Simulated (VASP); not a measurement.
These are PBE GGA, VASP's PBE PAW potentials (set 64) (plane waves; VASP) values and carry that method's errors.

VASP ran on this input.

**INCAR**
```
SYSTEM  =  Ga35N36Si
PREC  =  Normal; ENCUT  =  400; LREAL  =  Auto
LASPH  =  .TRUE.; ISYM  =  0; NELECT  =  292.0
EDIFF  =  1E-5; NELM  =  100; NELMIN  =  4
ALGO  =  Fast; LMAXMIX  =  4
ISMEAR  =  0; SIGMA  =  0.05
GGA  =  PE
IBRION  =  2; NSW  =  60; ISIF  =  2
EDIFFG  =  -0.03
LWAVE  =  .FALSE.; LCHARG  =  .FALSE.
```

### KPOINTS
```
Automatic mesh
0
Gamma
1 1 1
0 0 0
```

File POSCAR:
```
Ga35N36Si
1.0
  4.8683178924  -8.4321738171   0.0000000000
  4.8683178924   8.4321738171   0.0000000000
  0.0000000000   0.0000000000  10.5562839808
Ga N Si
35 36 1
Cart
  1.6227710080  -0.9369072650   2.6390709952
  1.6227710080   0.9369072650   0.0000000000
  1.6227710080  -0.9369072650   7.9172129856
  1.6004887170   0.9578274882   5.2702670026
  3.2014691342   1.8993724488   2.5947029336
  3.2455468844   3.7476374921   0.0000000000
  3.2602345995   1.8338797548   7.9022864001
  3.2339164729   3.7420975539   5.3266586716
  4.8683178924   4.6845447571   2.6390709952
  4.8683178924   6.5583592871   0.0000000000
  4.8683178924   4.6845447571   7.9172129856
  4.8683178924   6.5583592871   5.2781419904
  3.2455468844  -3.7476374921   2.6390709952
  3.2455420161  -1.8738145300   0.0000000000
  3.2455468844  -3.7476374921   7.9172129856
  3.2358443268  -1.9192808112   5.2536936367
  4.8932826266  -0.9266621738   2.6806944229
  4.8683178924   0.9369156972   0.0000000000
  4.8189190707  -0.9258105242   7.9540121916
  6.5344510079   1.8690081909   2.6280713473
  6.4910889004   3.7476374921   0.0000000000
  6.4429509731   1.8943468732   7.9468550310
  6.4787087680   3.7219277942   5.2540208815
  4.8683178924  -6.5583592871   2.6390709952
  4.8683178924  -4.6845447571   0.0000000000
  4.8683178924  -6.5583592871   7.9172129856
  4.8683178924  -4.6845447571   5.2781419904
  6.4910889004  -3.7476374921   2.6390709952
  6.4910937687  -1.8738145300   0.0000000000
  6.4910889004  -3.7476374921   7.9172129856
  6.4693956759  -1.8785281151   5.2507906586
  8.1138647768  -0.9369072650   2.6390709952
  8.1138647768   0.9369072650   0.0000000000
  8.1138647768  -0.9369072650   7.9172129856
  8.1188255927   0.9537969091   5.2790603871
  1.6227710080  -0.9369072650   4.6289305256
  1.6227710080   0.9369072650   1.9898595304
  1.6227710080  -0.9369072650   9.9070725160
  1.6227710080   0.9369072650   7.2680015208
  3.2502983626   1.8680384909   4.5817439362
  3.2455468844   3.7476374921   1.9898595304
  3.2455420161   1.8738145300   9.9070725160
  3.2455468844   3.7476374921   7.2680015208
  4.8683178924   4.6845447571   4.6289305256
  4.8683178924   6.5583592871   1.9898595304
  4.8683178924   4.6845447571   9.9070725160
  4.8683178924   6.5583592871   7.2680015208
  3.2455468844  -3.7476374921   4.6289305256
  3.2455420161  -1.8738145300   1.9898595304
  3.2455468844  -3.7476374921   9.9070725160
  3.2455420161  -1.8738145300   7.2680015208
  4.8492389546  -0.9093340566   4.5998057381
  4.8683178924   0.9369156972   1.9898595304
  4.8683178924  -0.9369156972   9.9070725160
  4.8923284362   0.9345715528   7.2884173740
  6.4641281559   1.8310381122   4.6356232096
  6.4910889004   3.7476374921   1.9898595304
  6.4910937687   1.8738145300   9.9070725160
  6.4910889004   3.7476374921   7.2680015208
  4.8683178924  -6.5583592871   4.6289305256
  4.8683178924  -4.6845447571   1.9898595304
  4.8683178924  -6.5583592871   9.9070725160
  4.8683178924  -4.6845447571   7.2680015208
  6.4910889004  -3.7476374921   4.6289305256
  6.4910937687  -1.8738145300   1.9898595304
  6.4910889004  -3.7476374921   9.9070725160
  6.4910937687  -1.8738145300   7.2680015208
  8.1138647768  -0.9369072650   4.6289305256
  8.1138647768   0.9369072650   1.9898595304
  8.1138647768  -0.9369072650   9.9070725160
  8.1138647768   0.9369072650   7.2680015208
  4.8438107801   0.9742364985   5.2706681413
```

POTCAR, in this order: Ga N Si (PBE.64 set). Program: vasp_gam.

The run wrote:

### OSZICAR
```
...
  11 F= -.41986148E+03 E0= -.41986090E+03  d E =-.125320E-01
       N       E                     dE             d eps       ncg     rms          rms(c)
DAV:   1    -0.419864269393E+03   -0.27969E-02   -0.11250E+00   366   0.266E+00    0.197E-01
RMM:   2    -0.419865763655E+03   -0.14943E-02   -0.19833E-02   368   0.304E-01    0.873E-02
RMM:   3    -0.419865932365E+03   -0.16871E-03   -0.34003E-03   408   0.116E-01    0.628E-02
RMM:   4    -0.419865852694E+03    0.79671E-04   -0.49314E-04   370   0.487E-02    0.207E-02
RMM:   5    -0.419865857081E+03   -0.43873E-05   -0.12774E-04   379   0.231E-02    0.104E-02
RMM:   6    -0.419865857882E+03   -0.80075E-06   -0.39311E-05   268   0.117E-02
  12 F= -.41986586E+03 E0= -.41986525E+03  d E =-.438234E-02
       N       E                     dE             d eps       ncg     rms          rms(c)
DAV:   1    -0.419865892167E+03   -0.35086E-04   -0.13789E-02   428   0.294E-01    0.221E-02
RMM:   2    -0.419865910953E+03   -0.18786E-04   -0.23758E-04   365   0.334E-02    0.983E-03
RMM:   3    -0.419865913395E+03   -0.24422E-05   -0.41018E-05   269   0.131E-02    0.661E-03
RMM:   4    -0.419865912938E+03    0.45713E-06   -0.72052E-06   219   0.580E-03
  13 F= -.41986591E+03 E0= -.41986530E+03  d E =-.443740E-02
       N       E                     dE             d eps       ncg     rms          rms(c)
DAV:   1    -0.419866892065E+03   -0.97867E-03   -0.70217E-01   366   0.206E+00    0.157E-01
RMM:   2    -0.419867955001E+03   -0.10629E-02   -0.13078E-02   368   0.239E-01    0.690E-02
RMM:   3    -0.419868085628E+03   -0.13063E-03   -0.22323E-03   403   0.912E-02    0.505E-02
RMM:   4    -0.419868039402E+03    0.46225E-04   -0.32401E-04   371   0.394E-02    0.161E-02
RMM:   5    -0.419868042788E+03   -0.33860E-05   -0.82126E-05   333   0.183E-02
  14 F= -.41986804E+03 E0= -.41986766E+03  d E =-.212985E-02
       N       E                     dE             d eps       ncg     rms          rms(c)
DAV:   1    -0.419868046515E+03   -0.71122E-05   -0.11818E-03   428   0.849E-02    0.872E-03
RMM:   2    -0.419868049770E+03   -0.32556E-05   -0.35441E-05   251   0.133E-02    0.493E-03
RMM:   3    -0.419868050052E+03   -0.28157E-06   -0.55517E-06   212   0.529E-03    0.346E-03
RMM:   4    -0.419868050006E+03    0.46177E-07   -0.13679E-06   156   0.259E-03
  15 F= -.41986805E+03 E0= -.41986767E+03  d E =-.213707E-02
       N       E                     dE             d eps       ncg     rms          rms(c)
DAV:   1    -0.419868778123E+03   -0.72807E-03   -0.44932E-01   366   0.169E+00    0.119E-01
RMM:   2    -0.419869448016E+03   -0.66989E-03   -0.80842E-03   368   0.191E-01    0.534E-02
RMM:   3    -0.419869543554E+03   -0.95537E-04   -0.14109E-03   409   0.725E-02    0.406E-02
RMM:   4    -0.419869512045E+03    0.31509E-04   -0.19092E-04   370   0.311E-02    0.129E-02
RMM:   5    -0.419869512546E+03   -0.50124E-06   -0.41937E-05   274   0.141E-02
  16 F= -.41986951E+03 E0= -.41986915E+03  d E =-.146254E-02
       N       E                     dE             d eps       ncg     rms          rms(c)
DAV:   1    -0.419869529729E+03   -0.17684E-04   -0.53994E-02   396   0.586E-01    0.424E-02
RMM:   2    -0.419869617331E+03   -0.87602E-04   -0.10317E-03   368   0.687E-02    0.196E-02
RMM:   3    -0.419869630376E+03   -0.13045E-04   -0.18450E-04   375   0.262E-02    0.152E-02
RMM:   4    -0.419869626425E+03    0.39510E-05   -0.26041E-05   233   0.115E-02
  17 F= -.41986963E+03 E0= -.41986927E+03  d E =-.157642E-02
       N       E                     dE             d eps       ncg     rms          rms(c)
DAV:   1    -0.419869484466E+03    0.14591E-03   -0.48538E-01   366   0.177E+00    0.134E-01
RMM:   2    -0.419870165097E+03   -0.68063E-03   -0.86199E-03   368   0.199E-01    0.564E-02
RMM:   3    -0.419870250644E+03   -0.85547E-04   -0.14732E-03   403   0.759E-02    0.422E-02
RMM:   4    -0.419870220910E+03    0.29734E-04   -0.22349E-04   370   0.328E-02    0.140E-02
RMM:   5    -0.419870222110E+03   -0.11999E-05   -0.46763E-05   278   0.148E-02
  18 F= -.41987022E+03 E0= -.41986980E+03  d E =-.595685E-03
       N       E                     dE             d eps       ncg     rms          rms(c)
DAV:   1    -0.419870227472E+03   -0.65623E-05   -0.30463E-02   396   0.442E-01    0.326E-02
RMM:   2    -0.419870265691E+03   -0.38219E-04   -0.50528E-04   368   0.477E-02    0.132E-02
RMM:   3    -0.419870269681E+03   -0.39904E-05   -0.80714E-05   309   0.181E-02    0.940E-03
RMM:   4    -0.419870267779E+03    0.19024E-05   -0.11162E-05   220   0.757E-03
  19 F= -.41987027E+03 E0= -.41986986E+03  d E =-.641354E-03
       N       E                     dE             d eps       ncg     rms          rms(c)
DAV:   1    -0.419870313188E+03   -0.43507E-04   -0.13332E-01   366   0.924E-01    0.736E-02
RMM:   2    -0.419870526541E+03   -0.21335E-03   -0.26286E-03   368   0.111E-01    0.333E-02
RMM:   3    -0.419870547926E+03   -0.21385E-04   -0.40196E-04   398   0.409E-02    0.234E-02
RMM:   4    -0.419870539526E+03    0.84001E-05   -0.65021E-05   337   0.177E-02
  20 F= -.41987054E+03 E0= -.41987016E+03  d E =-.271747E-03
       N       E                     dE             d eps       ncg     rms          rms(c)
DAV:   1    -0.419870556825E+03   -0.88994E-05   -0.57324E-03   396   0.192E-01    0.145E-02
RMM:   2    -0.419870564917E+03   -0.80914E-05   -0.10251E-04   343   0.219E-02    0.591E-03
RMM:   3    -0.419870565203E+03   -0.28656E-06   -0.12071E-05   223   0.764E-03    0.374E-03
RMM:   4    -0.419870564942E+03    0.26139E-06   -0.22840E-06   212   0.322E-03
  21 F= -.41987056E+03 E0= -.41987018E+03  d E =-.297163E-03
       N       E                     dE             d eps       ncg     rms          rms(c)
DAV:   1    -0.419870516100E+03    0.49103E-04   -0.66605E-02   366   0.652E-01    0.510E-02
RMM:   2    -0.419870621243E+03   -0.10514E-03   -0.12691E-03   368   0.771E-02    0.230E-02
RMM:   3    -0.419870633334E+03   -0.12091E-04   -0.20115E-04   377   0.288E-02    0.161E-02
RMM:   4    -0.419870629385E+03    0.39483E-05   -0.31366E-05   254   0.124E-02
  22 F= -.41987063E+03 E0= -.41987028E+03  d E =-.644438E-04
       N       E                     dE             d eps       ncg     rms          rms(c)
DAV:   1    -0.419870660623E+03   -0.27290E-04   -0.91796E-03   366   0.242E-01    0.182E-02
RMM:   2    -0.419870674293E+03   -0.13670E-04   -0.16653E-04   364   0.279E-02    0.781E-03
RMM:   3    -0.419870675220E+03   -0.92625E-06   -0.21621E-05   236   0.101E-02    0.516E-03
RMM:   4    -0.419870674824E+03    0.39590E-06   -0.39440E-06   197   0.436E-03
  23 F= -.41987067E+03 E0= -.41987031E+03  d E =-.109882E-03
       N       E                     dE             d eps       ncg     rms          rms(c)
DAV:   1    -0.419870662274E+03    0.12945E-04   -0.54285E-02   366   0.592E-01    0.421E-02
RMM:   2    -0.419870738326E+03   -0.76052E-04   -0.93814E-04   368   0.667E-02    0.181E-02
RMM:   3    -0.419870748567E+03   -0.10241E-04   -0.15801E-04   355   0.254E-02    0.135E-02
RMM:   4    -0.419870745426E+03    0.31403E-05   -0.22587E-05   236   0.107E-02
  24 F= -.41987075E+03 E0= -.41987039E+03  d E =-.706027E-04
       N       E                     dE             d eps       ncg     rms          rms(c)
DAV:   1    -0.419870750424E+03   -0.18570E-05   -0.34280E-03   396   0.149E-01    0.102E-02
RMM:   2    -0.419870755011E+03   -0.45873E-05   -0.57319E-05   283   0.164E-02    0.419E-03
RMM:   3    -0.419870755349E+03   -0.33759E-06   -0.73876E-06   200   0.601E-03    0.299E-03
RMM:   4    -0.419870755188E+03    0.16014E-06   -0.11997E-06   151   0.253E-03
  25 F= -.41987076E+03 E0= -.41987039E+03  d E =-.803648E-04
```

File OUTCAR:
```
------------------------ aborting loop because EDIFF is reached ----------------------------------------
  FORCE on cell =-STRESS in cart. coord.  units (eV):
  Direction    XX          YY          ZZ          XY          YZ          ZX
  --------------------------------------------------------------------------------------
  Total       35.5230045     35.8965210     15.1929460     -0.0267655      0.0028501     -0.0230585
  in kB       65.6690500     66.3595453     28.0862033     -0.0494797      0.0052689     -0.0426267
  external PRESSURE =      53.3715996 kB  Pullay stress =       0.0000000 kB
  volume of cell :      866.68
      direct lattice vectors                 reciprocal lattice vectors
     4.868317892 -8.432173817  0.000000000     0.102704879 -0.059296690  0.000000000
     4.868317892  8.432173817  0.000000000     0.102704879  0.059296690  0.000000000
     0.000000000  0.000000000 10.556283981     0.000000000  0.000000000  0.094730305
  FREE ENERGIE OF THE ION-ELECTRON SYSTEM (eV)
  ---------------------------------------------------
  free  energy   TOTEN  =      -419.8707551885 eV

  energy  without entropy=     -419.8700335672  energy(sigma->0) =     -419.87039438

 reached required accuracy - stopping structural energy minimisation
```
(Selected blocks of OUTCAR.)

### CONTCAR
```
Ga35N36Si
   1.00000000000000
     4.8683178924000003   -8.4321738171000007    0.0000000000000000
     4.8683178924000003    8.4321738171000007    0.0000000000000000
     0.0000000000000000    0.0000000000000000   10.5562839808000000
  Ga              N               Si
    35    36     1
Direct
     0.2222661128949770    0.1111738354033832    0.2521844942352608
     0.1112649946995529    0.2230512264980910    0.0009103481703732
     0.2219256386654702    0.1107824300743935    0.7505492510915552
     0.1126365567126623    0.2258772342991674    0.4991398646960228
     0.2251301157021775    0.4458377723885089    0.2502025721133466
     0.1112721175700546    0.5547443277287212    0.0009494861143855
     0.2226760361435942    0.4444925041290173    0.7461602104574145
     0.1125544631982101    0.5530653588932462    0.4991598668791821
     0.2222262450647669    0.7775365419975112    0.2522278266464227
     0.1108300245352645    0.8886211931205904    0.0022203995314739
     0.2219871312424639    0.7774622003854382    0.7505336426855190
     0.1109213201061258    0.8886793936264360    0.4999982899869849
     0.5564547733307451    0.1114332643809399    0.2516539621000864
     0.4449029893643680    0.2228889321068976    0.0008850046080440
     0.5551515841730198    0.1106911312968063    0.7494611852498327
     0.4466528511067696    0.2259985482943825    0.4991101126807546
     0.5538255958844037    0.4458110571406594    0.2501762681617953
     0.4440778811279084    0.5552974108915657    0.9977917579872285
     0.5545388302393766    0.4443747753904354    0.7463084469989854
     0.5538645534875877    0.7744640296277144    0.2502150889214198
     0.4449839804362074    0.8883824388508788    0.0009272488117615
     0.5546523130563792    0.7764141590539316    0.7463633512612623
     0.4465688054022107    0.8869899023573189    0.4990776013299064
     0.8882392059338469    0.1114471806327336    0.2516476232025142
     0.7777066394685969    0.2221582446612010    0.9995323846992505
     0.8886368153854405    0.1106558313066793    0.7495067158083518
     0.7775718518678165    0.2219438343704552    0.4996310016669718
     0.8881600253738083    0.4432346775351648    0.2517011907070770
     0.7763833309143149    0.5545924241884083    0.0009340351737272
     0.8885885275166683    0.4443056810790890    0.7494742684777738
     0.7734723839368816    0.5529169893960081    0.4991842721830055
     0.8883716311532842    0.7774135876880348    0.2522349411968323
     0.7764812394581290    0.8883446631953593    0.0009275118081468
     0.8884440657097250    0.7773976401545708    0.7505198838519671
     0.7736044433697195    0.8870408163779215    0.4991125362617968
     0.2226467655712357    0.1119189935196811    0.4405317745031052
     0.1111790270766739    0.2226884653063117    0.1895689303087563
     0.2220571711060549    0.1109659184099639    0.9396988976283844
     0.1112104869756119    0.2214536720953870    0.6889561282521959
     0.2473241334171180    0.4568422352256161    0.4416559476541892
     0.1111063333816811    0.5549505739901287    0.1895842418819464
     0.2224685662025564    0.4445072803930606    0.9349939833915800
     0.1111798120693139    0.5560802941642129    0.6889546037349492
     0.2225820102773074    0.7770139228778319    0.4405178474365715
     0.1108961066077274    0.8886825869612102    0.1902679950140246
     0.2221423594882917    0.7775995405427727    0.9396747338277911
     0.1107468291509852    0.8885059772392675    0.6894402532955138
     0.5553407849972336    0.1108501865182234    0.4397056132807065
     0.4447994849467726    0.2226671892304740    0.1895476003843878
     0.5548425566861921    0.1105890883611434    0.9384275069876925
     0.4433092264675539    0.2214178914457891    0.6889872931218806
     0.5425218669054931    0.4569707508938691    0.4416413365886174
     0.4442770523874589    0.5553615917906141    0.1838977665378594
     0.5549489541443624    0.4444163185890382    0.9350928049834214
     0.4440136248959773    0.5551637261942812    0.6671619071526685
     0.5426079267521776    0.7520430510820660    0.4416473518668486
     0.4447696369917736    0.8885331569862427    0.1895705133947950
     0.5550503187352989    0.7769815738550485    0.9351080676012647
     0.4433570899951293    0.8881246199662985    0.6889455398008949
     0.8888375073698066    0.1109210208436101    0.4397021672237409
     0.7776810334709726    0.2220671877071720    0.1866382585476686
     0.8890092027008635    0.1106054428738950    0.9384561578162299
     0.7775148531560085    0.2219189608629661    0.6898720554992647
     0.8887093406718543    0.4442261752844776    0.4397449743621194
     0.7769206657238648    0.5549127332407364    0.1895719878392008
     0.8890277471793530    0.4449546130835456    0.9384642267811710
     0.7776934211192200    0.5560012132244928    0.6890252505934086
     0.8875565380532916    0.7769551998349782    0.4405505868133887
     0.7769368337355707    0.8885291446530844    0.1895597654004609
     0.8884968959747919    0.7774956584586128    0.9396910611441476
     0.7777686530495577    0.8880978573207400    0.6889635966573393
     0.4440741083323235    0.5552759484514961    0.4965226269353183
```

At this cut-off the stress carries a Pulay error, which pulls relaxed volumes low. The cell is charged, with a uniform compensating background. The supercell is sampled at Γ alone, which is coarse: total energies, pressure and levels can be off, energies of defects by several tenths of an eV.

The cell is a supercell with a defect, built from GaN (wurtzite): Si_Ga, charge -3. Si on a Ga site is a shallow donor, and the added electrons fill conduction-band states of the supercell, so this is not a bound charge state of the defect. The run is not spin-polarised, so no state with unpaired spins was tried.
